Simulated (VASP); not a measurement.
Level of theory: RPBE GGA, VASP's PBE PAW potentials (set 64) (plane waves; VASP 6.6.1).

Input for VASP

### POSCAR
```
HgTe
1
    0.0000000000     3.3793285800     3.3793285800
    3.3793285800    -0.0000000000     3.3793285800
    3.3793285800     3.3793285800    -0.0000000000
Hg Te
1 1
Direct
  0.0000000000   0.0000000000   0.0000000000
  0.2500000000   0.2500000000   0.2500000000
```

KPOINTS:
```
Automatic mesh
0
Gamma
9 9 9
0 0 0
```

### INCAR
```
ALGO = Normal
EDIFF = 1E-6
EDIFFG = -0.01
ENCUT = 520
GGA = RP
IBRION = 2
ISIF = 3
ISMEAR = 1
LASPH = .TRUE.
LCHARG = .FALSE.
LMAXMIX = 6
LREAL = .FALSE.
LWAVE = .FALSE.
NELM = 100
NSW = 60
PREC = Accurate
SIGMA = 0.1
SYSTEM = HgTe
```

POTCAR, in this order: Hg Te (PBE.64 set). Program: vasp_std.

Output of the run:

OUTCAR:
```
 ion  position               nearest neighbor table
   1  0.000  0.000  0.000-   2 2.93   2 2.93   2 2.93   2 2.93
   2  0.250  0.250  0.250-   1 2.93   1 2.93   1 2.93   1 2.93
  LATTYP: Found a face centered cubic cell.
 ALAT       =     6.7586571600
 Subroutine PRICEL returns:
 Original cell was already a primitive cell.
 Subroutine GETGRP returns: Found 24 space group operations
The static configuration has the point symmetry T_d .
The dynamic configuration has the point symmetry T_d .
 Subroutine INISYM returns: Found 24 space group operations
 Subroutine IBZKPT returns following result:
 Found     35 irreducible k-points:

 Following reciprocal coordinates:
            Coordinates               Weight
  0.000000  0.000000  0.000000      1.000000
  0.111111  0.000000  0.000000      8.000000
  0.222222  0.000000  0.000000      8.000000
  0.333333  0.000000  0.000000      8.000000
  0.444444  0.000000  0.000000      8.000000
  0.111111  0.111111  0.000000      6.000000
  0.222222  0.111111  0.000000     24.000000
  0.333333  0.111111  0.000000     24.000000
  0.444444  0.111111  0.000000     24.000000
 -0.444444  0.111111  0.000000     24.000000
 -0.333333  0.111111  0.000000     24.000000
 -0.222222  0.111111  0.000000     24.000000
 -0.111111  0.111111  0.000000     12.000000
  0.222222  0.222222  0.000000      6.000000
  0.333333  0.222222  0.000000     24.000000
  0.444444  0.222222  0.000000     24.000000
 -0.444444  0.222222  0.000000     24.000000
 -0.333333  0.222222  0.000000     24.000000
 -0.222222  0.222222  0.000000     12.000000
  0.333333  0.333333  0.000000      6.000000
  0.444444  0.333333  0.000000     24.000000
 -0.444444  0.333333  0.000000     24.000000
 -0.333333  0.333333  0.000000     12.000000
  0.444444  0.444444  0.000000      6.000000
 -0.444444  0.444444  0.000000     12.000000
  0.333333  0.222222  0.111111     24.000000
  0.444444  0.222222  0.111111     48.000000
 -0.444444  0.222222  0.111111     48.000000
  0.444444  0.333333  0.111111     24.000000
 -0.444444  0.333333  0.111111     48.000000
 -0.333333  0.333333  0.111111     48.000000
 -0.222222  0.333333  0.111111     24.000000
 -0.444444  0.444444  0.111111     24.000000
 -0.333333  0.444444  0.111111     24.000000
 -0.333333  0.444444  0.222222     24.000000
   k-points           NKPTS =     35   k-points in BZ     NKDIM =     35   number of bands    NBANDS=     13
   number of dos      NEDOS =    301   number of ions     NIONS =      2
   total plane-waves  NPLWV =  46656
   dimension x,y,z NGX =    36 NGY =   36 NGZ =   36
   dimension x,y,z NGXF=    72 NGYF=   72 NGZF=   72
   ions per type =               1   1
   PREC   = accura    normal or accurate (medium, high low for compatibility)
   ISTART =      0    job   : 0-new  1-cont  2-samecut
   ICHARG =      2    charge: 1-file 2-atom 10-const
   ISPIN  =      1    spin polarized calculation?
   LNONCOLLINEAR =      F non collinear calculations
   LSORBIT =      F    spin-orbit coupling
   INIWAV =      1    electr: 0-lowe 1-rand  2-diag
   ENCUT  =  520.0 eV  38.22 Ry    6.18 a.u.   8.89  8.89  8.89*2*pi/ulx,y,z
   NELM   =    100;   NELMIN=  2; NELMDL= -5     # of ELM steps
   EDIFF  = 0.1E-05   stopping-criterion for ELM
   LREAL  =      F    real-space projection
   NLSPLINE    = F    spline interpolate recip. space projectors
   LMAXMIX     =    6 max onsite mixed and CHGCAR
   VOSKOWN=      0    Vosko Wilk Nusair interpolation
   EDIFFG = -.1E-01   stopping-criterion for IOM
   NSW    =     60    number of steps for IOM
   NBLOCK =      1;   KBLOCK =     60    inner block; outer block
   IBRION =      2    ionic relax: 0-MD 1-quasi-New 2-CG
...
```

### OSZICAR
```
       N       E                     dE             d eps       ncg     rms          rms(c)
DAV:   1     0.107047464947E+03    0.10705E+03   -0.79445E+03   910   0.118E+03
DAV:   2     0.155474976471E+01   -0.10549E+03   -0.10042E+03   975   0.260E+02
DAV:   3    -0.309636402445E+01   -0.46511E+01   -0.46284E+01  1120   0.573E+01
DAV:   4    -0.314524589250E+01   -0.48882E-01   -0.48872E-01  1262   0.530E+00
DAV:   5    -0.314541668247E+01   -0.17079E-03   -0.17079E-03  1075   0.302E-01    0.598E+00
DAV:   6    -0.297011178909E+01    0.17530E+00   -0.42804E-01  1025   0.862E+00    0.485E+00
DAV:   7    -0.296810548720E+01    0.20063E-02   -0.92728E-02  1025   0.227E+00    0.193E+00
DAV:   8    -0.296935375413E+01   -0.12483E-02   -0.88845E-03   930   0.121E+00    0.457E-01
DAV:   9    -0.296981128884E+01   -0.45753E-03   -0.10144E-03  1085   0.355E-01    0.103E-01
DAV:  10    -0.296991805645E+01   -0.10677E-03   -0.13708E-04   940   0.108E-01    0.506E-02
DAV:  11    -0.296997222634E+01   -0.54170E-04   -0.98388E-05   970   0.753E-02    0.287E-02
DAV:  12    -0.296997222294E+01    0.34013E-08   -0.55372E-06  1100   0.184E-02
   1 F= -.29699722E+01 E0= -.29700674E+01  d E =-.296997E+01
```

File OUTCAR:
```
------------------------ aborting loop because EDIFF is reached ----------------------------------------
  FORCE on cell =-STRESS in cart. coord.  units (eV):
  Direction    XX          YY          ZZ          XY          YZ          ZX
  --------------------------------------------------------------------------------------
  Total       -0.0000142     -0.0000142     -0.0000142      0.0000000      0.0000000     -0.0000000
  in kB       -0.0002955     -0.0002955     -0.0002955      0.0000000      0.0000000     -0.0000000
  external PRESSURE =      -0.0002955 kB  Pullay stress =       0.0000000 kB
  volume of cell :       77.18
      direct lattice vectors                 reciprocal lattice vectors
     0.000000000  3.379328580  3.379328580    -0.147958385  0.147958385  0.147958385
     3.379328580  0.000000000  3.379328580     0.147958385 -0.147958385  0.147958385
     3.379328580  3.379328580  0.000000000     0.147958385  0.147958385 -0.147958385
 POSITION                                       TOTAL-FORCE (eV/Angst)
 -----------------------------------------------------------------------------------
      0.00000      0.00000      0.00000         0.000000      0.000000      0.000000
      1.68966      1.68966      1.68966        -0.000000     -0.000000     -0.000000
 -----------------------------------------------------------------------------------
    total drift:                               -0.000000     -0.000000     -0.000000
  FREE ENERGIE OF THE ION-ELECTRON SYSTEM (eV)
  ---------------------------------------------------
  free  energy   TOTEN  =        -2.9699722229 eV

  energy  without entropy=       -2.9702578481  energy(sigma->0) =       -2.97006743

 reached required accuracy - stopping structural energy minimisation
```
(Selected blocks of OUTCAR.)

**OUTCAR**
```
 val. band max:        1.8037985253   @ k =   0.1111   0.0000   0.0000

 cond. band min:       1.9058415943   @ k =   0.0000   0.0000   0.0000


 Fermi energy:         1.8982622009

 k-point     1 :       0.0000    0.0000    0.0000
  band No.  band energies     occupation
      1      -9.1816      2.00000
      2      -4.7668      2.00000
      3      -4.7668      2.00000
      4      -4.7668      2.00000
      5      -4.3882      2.00000
      6      -4.3882      2.00000
      7       0.9752      2.00000
      8       1.9058      0.87212
      9       1.9058      0.87212
     10       1.9058      0.87212
     11       6.4040      0.00000
     12       6.4040      0.00000
     13       6.4040      0.00000

 k-point     2 :       0.1111    0.0000    0.0000
  band No.  band energies     occupation
      1      -9.1364      2.00000
      2      -4.7544      2.00000
      3      -4.7544      2.00000
      4      -4.7421      2.00000
      5      -4.3891      2.00000
      6      -4.3891      2.00000
      7       0.2450      2.00000
      8       1.8038      2.03677
      9       1.8038      2.03677
     10       2.3895     -0.00000
     11       6.3242      0.00000
     12       6.5551      0.00000
     13       6.5551      0.00000

 k-point     3 :       0.2222    0.0000    0.0000
  band No.  band energies     occupation
      1      -9.0183      2.00000
      2      -4.7247      2.00000
      3      -4.7247      2.00000
      4      -4.6513      2.00000
      5      -4.3889      2.00000
      6      -4.3889      2.00000
      7      -0.8549      2.00000
      8       1.5680      2.00003
      9       1.5680      2.00003
     10       2.7327     -0.00000
     11       6.6836      0.00000
     12       6.8655      0.00000
     13       6.8655      0.00000

 k-point     4 :       0.3333    0.0000    0.0000
  band No.  band energies     occupation
      1      -8.8775      2.00000
      2      -4.6951      2.00000
      3      -4.6951      2.00000
...
```

Unless said otherwise, spin-orbit coupling is left out, though it shifts the bands of the heavy elements here.

The compound is HgTe in the zinc blende structure. It was relaxed first, which changed the volume by +15 %. The start is the result of an earlier pass. The log's "val. band max" and "cond. band min" don't enclose a gap: the threefold level at Γ is partly filled, so HgTe has no gap at this level, and the difference between the two lines only reflects the spacing of the k-mesh.
